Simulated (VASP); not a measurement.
Output of a VASP run:

File OSZICAR:
```
       N       E                     dE             d eps       ncg     rms          rms(c)
DAV:   1     0.239745101045E+02    0.23975E+02   -0.25811E+03   928   0.649E+02
DAV:   2    -0.599225562818E+01   -0.29967E+02   -0.27470E+02  1304   0.121E+02
DAV:   3    -0.779328072192E+01   -0.18010E+01   -0.17956E+01  1224   0.317E+01
DAV:   4    -0.780469610704E+01   -0.11415E-01   -0.11414E-01  1080   0.314E+00
DAV:   5    -0.780478786680E+01   -0.91760E-04   -0.91758E-04  1192   0.277E-01    0.301E+00
DAV:   6    -0.754572791651E+01    0.25906E+00   -0.28076E-01  1032   0.347E+00    0.190E+00
DAV:   7    -0.750329340133E+01    0.42435E-01   -0.14433E-01  1184   0.249E+00    0.984E-01
DAV:   8    -0.750281274058E+01    0.48066E-03   -0.39212E-03  1112   0.493E-01    0.546E-01
DAV:   9    -0.750287845794E+01   -0.65717E-04   -0.84782E-04  1120   0.261E-01    0.146E-01
DAV:  10    -0.750286662094E+01    0.11837E-04   -0.11367E-05  1120   0.296E-02    0.114E-01
DAV:  11    -0.750287062087E+01   -0.39999E-05   -0.83109E-05  1120   0.599E-02    0.126E-02
DAV:  12    -0.750286838215E+01    0.22387E-05   -0.44314E-06  1096   0.156E-02    0.102E-02
DAV:  13    -0.750286827470E+01    0.10745E-06   -0.10333E-06   944   0.694E-03
   1 F= -.75028683E+01 E0= -.75028683E+01  d E =-.724653E-18  mag=    -0.0000     0.0000     0.0000
```

**OUTCAR**
```
------------------------ aborting loop because EDIFF is reached ----------------------------------------
  FORCE on cell =-STRESS in cart. coord.  units (eV):
  Direction    XX          YY          ZZ          XY          YZ          ZX
  --------------------------------------------------------------------------------------
  Total        0.3952116      0.3952116      0.3952116      0.0000000     -0.0000000      0.0000000
  in kB       15.5604566     15.5604566     15.5604566      0.0000000     -0.0000000      0.0000000
  external PRESSURE =      15.5604566 kB  Pullay stress =       0.0000000 kB
  volume of cell :       40.69
      direct lattice vectors                 reciprocal lattice vectors
     0.000000000  2.730000000  2.730000000    -0.183150183  0.183150183  0.183150183
     2.730000000  0.000000000  2.730000000     0.183150183 -0.183150183  0.183150183
     2.730000000  2.730000000  0.000000000     0.183150183  0.183150183 -0.183150183
 POSITION                                       TOTAL-FORCE (eV/Angst)
 -----------------------------------------------------------------------------------
      0.00000      0.00000      0.00000         0.000000     -0.000000      0.000000
      2.73000      2.73000      2.73000        -0.000000      0.000000     -0.000000
 -----------------------------------------------------------------------------------
    total drift:                                0.000000      0.000000      0.000000
  FREE ENERGIE OF THE ION-ELECTRON SYSTEM (eV)
  ---------------------------------------------------
  free  energy   TOTEN  =        -7.5028682747 eV

  energy  without entropy=       -7.5028682747  energy(sigma->0) =       -7.50286827

 Ion:    1  E_soc:     -0.0000638

 Ion:    2  E_soc:     -0.0349917
```
(Selected blocks of OUTCAR.)

### POSCAR
```
MgSe
1
    0.0000000000     2.7300000000     2.7300000000
    2.7300000000     0.0000000000     2.7300000000
    2.7300000000     2.7300000000     0.0000000000
Mg Se
1 1
Direct
  0.0000000000   0.0000000000   0.0000000000
  0.5000000000   0.5000000000   0.5000000000
```

Q: Write an INCAR and KPOINTS that could have produced this output.

A: One answer among several that fit: the input of the run itself, PBE GGA with spin-orbit coupling, plane waves, VASP's PBE PAW potentials (set 64).

### KPOINTS
```
Automatic mesh
0
Gamma
8 8 8
0 0 0
```

INCAR:
```
ALGO = Normal   # blocked Davidson
SYSTEM = MgSe
NELM = 100
ENCUT = 400
MAGMOM = 6*0
ISMEAR = 0
LREAL = F
LMAXMIX = 4   # l cut-off of mixed one-centre charges
GGA = PE   # PBE
ISIF = 2   # forces and stress, cell fixed
LASPH = T
SIGMA = 0.05   # width (eV)
EDIFF = 1E-6   # SCF stop (eV)
LCHARG = F
PREC = Accurate
GGA_COMPAT = F
LSORBIT = T
LWAVE = F
```

POTCAR, in this order: Mg Se (PBE.64 set). Program: vasp_ncl.

The compound is MgSe in the rock salt structure. The cell was not relaxed at this level. The run is one of a series of settings (GGA_COMPAT = .FALSE., LSORBIT = .TRUE., MAGMOM = 0 0 0 0 0 0, program vasp_ncl against the base run), some of them coarse on purpose.
